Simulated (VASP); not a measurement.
These are PBE GGA, VASP's PBE PAW potentials (set 64) (plane waves; VASP) values and carry that method's errors.

VASP ran on this input.

File KPOINTS:
```
Automatic mesh
0
Gamma
6 6 4
0 0 0
```

**INCAR**
```
EDIFF  =  1E-7   # SCF stop (eV)
PREC  =  Accurate
LREAL  =  .FALSE.
GGA  =  PE
LMAXMIX  =  4   # l cut-off of mixed one-centre charges
LCHARG  =  .FALSE.
ISMEAR  =  0
NELM  =  100   # most electronic steps
LASPH  =  .TRUE.   # aspherical one-centre terms
ALGO  =  Normal
SYSTEM  =  ZnS
ISIF  =  2
SIGMA  =  0.05   # width (eV)
LWAVE  =  .FALSE.
ENCUT  =  480   # plane-wave cut-off (eV)
```

### POSCAR
```
ZnS
1
    1.9224926601    -3.3298549212     0.0384498532
    1.9224926601     3.3298549212     0.0384498532
    0.1259829464     0.0000000000     6.2991473199
Zn S
2 2
Direct
  0.6666670000   0.3333330000   0.5001177716
  0.3333330000   0.6666670000   0.0001177716
  0.6666670000   0.3333330000   0.8748822284
  0.3333330000   0.6666670000   0.3748822284
```

POTCAR, in this order: Zn S (PBE.64 set). Program: vasp_std.

Output of the run:

### OSZICAR
```
       N       E                     dE             d eps       ncg     rms          rms(c)
DAV:   1     0.230216071420E+03    0.23022E+03   -0.16810E+04  2068   0.185E+03
DAV:   2     0.709402203216E+01   -0.22312E+03   -0.21800E+03  2194   0.366E+02
DAV:   3    -0.140445206053E+02   -0.21139E+02   -0.21050E+02  2470   0.115E+02
DAV:   4    -0.145256907166E+02   -0.48117E+00   -0.48066E+00  2392   0.181E+01
DAV:   5    -0.145348089778E+02   -0.91183E-02   -0.91172E-02  2538   0.243E+00    0.967E+00
DAV:   6    -0.136579967553E+02    0.87681E+00   -0.20175E+00  3222   0.431E+01    0.753E+00
DAV:   7    -0.136929927433E+02   -0.34996E-01   -0.19756E+00  2242   0.805E+00    0.329E+00
DAV:   8    -0.136746825825E+02    0.18310E-01   -0.12888E-01  2784   0.491E+00    0.111E+00
DAV:   9    -0.136754768431E+02   -0.79426E-03   -0.20384E-02  2822   0.272E+00    0.280E-01
DAV:  10    -0.136756510774E+02   -0.17423E-03   -0.15645E-03  2410   0.437E-01    0.175E-01
DAV:  11    -0.136758866470E+02   -0.23557E-03   -0.29031E-04  2266   0.117E-01    0.671E-02
DAV:  12    -0.136759005905E+02   -0.13944E-04   -0.27403E-05  2830   0.661E-02    0.144E-02
DAV:  13    -0.136759026453E+02   -0.20548E-05   -0.35758E-06  2338   0.180E-02    0.814E-03
DAV:  14    -0.136759031645E+02   -0.51915E-06   -0.11937E-06  2428   0.118E-02    0.261E-03
DAV:  15    -0.136759031233E+02    0.41148E-07   -0.11104E-07  1696   0.268E-03
   1 F= -.13675903E+02 E0= -.13675903E+02  d E =-.141684E-12
```

### OUTCAR
```
------------------------ aborting loop because EDIFF is reached ----------------------------------------
  FORCE on cell =-STRESS in cart. coord.  units (eV):
  Direction    XX          YY          ZZ          XY          YZ          ZX
  --------------------------------------------------------------------------------------
  Total        0.1383798      0.1174113      0.1512341      0.0000000      0.0000000     -0.6984425
  in kB        2.7501436      2.3334178      3.0056078      0.0000000      0.0000000    -13.8807588
  external PRESSURE =       2.6963897 kB  Pullay stress =       0.0000000 kB
  volume of cell :       80.62
      direct lattice vectors                 reciprocal lattice vectors
     1.922492660 -3.329854921  0.038449853     0.260183090 -0.150156692 -0.005203662
     1.922492660  3.329854921  0.038449853     0.260183090  0.150156692 -0.005203662
     0.125982946  0.000000000  6.299147320    -0.003176303  0.000000000  0.158815171
  FREE ENERGIE OF THE ION-ELECTRON SYSTEM (eV)
  ---------------------------------------------------
  free  energy   TOTEN  =       -13.6759031233 eV

  energy  without entropy=      -13.6759031233  energy(sigma->0) =      -13.67590312
```
(Selected blocks of OUTCAR.)

**OUTCAR**
```
 val. band max:        1.9685844527   @ k =   0.0000   0.0000   0.0000

 cond. band min:       4.0094234157   @ k =   0.0000   0.0000   0.0000


 Fermi energy:         2.1979722702

 k-point     1 :       0.0000    0.0000    0.0000
  band No.  band energies     occupation
      1     -11.0887      2.00000
      2     -10.1930      2.00000
      3      -4.3327      2.00000
      4      -4.3257      2.00000
      5      -4.3254      2.00000
      6      -4.2428      2.00000
      7      -4.2426      2.00000
      8      -3.9044      2.00000
      9      -3.9043      2.00000
     10      -3.8372      2.00000
     11      -3.8313      2.00000
     12      -3.6785      2.00000
     13      -3.2346      2.00000
     14       1.0674      2.00000
     15       1.0694      2.00000
     16       1.8161      2.00000
     17       1.9269      2.00000
     18       1.9686      2.00000
     19       4.0094      0.00000
     20       4.9765      0.00000
     21       8.2457      0.00000
     22       8.2499      0.00000

 k-point     2 :       0.1667    0.0000    0.0000
  band No.  band energies     occupation
      1     -10.9137      2.00000
      2     -10.0995      2.00000
      3      -4.3346      2.00000
      4      -4.2976      2.00000
      5      -4.2929      2.00000
      6      -4.2198      2.00000
      7      -4.1930      2.00000
      8      -3.9266      2.00000
      9      -3.9042      2.00000
     10      -3.8944      2.00000
     11      -3.8247      2.00000
     12      -3.6323      2.00000
     13      -2.9882      2.00000
     14      -0.1117      2.00000
     15       0.6129      2.00000
     16       0.6931      2.00000
     17       1.6157      2.00000
     18       1.7256      2.00000
     19       5.1504      0.00000
     20       5.9184      0.00000
     21       7.7281      0.00000
     22       8.6457      0.00000

 k-point     3 :       0.3333    0.0000   -0.0000
  band No.  band energies     occupation
      1     -10.4954      2.00000
...
```

The compound is ZnS in the wurtzite structure, the high-temperature form. This cell was strained or had an atom moved on purpose.
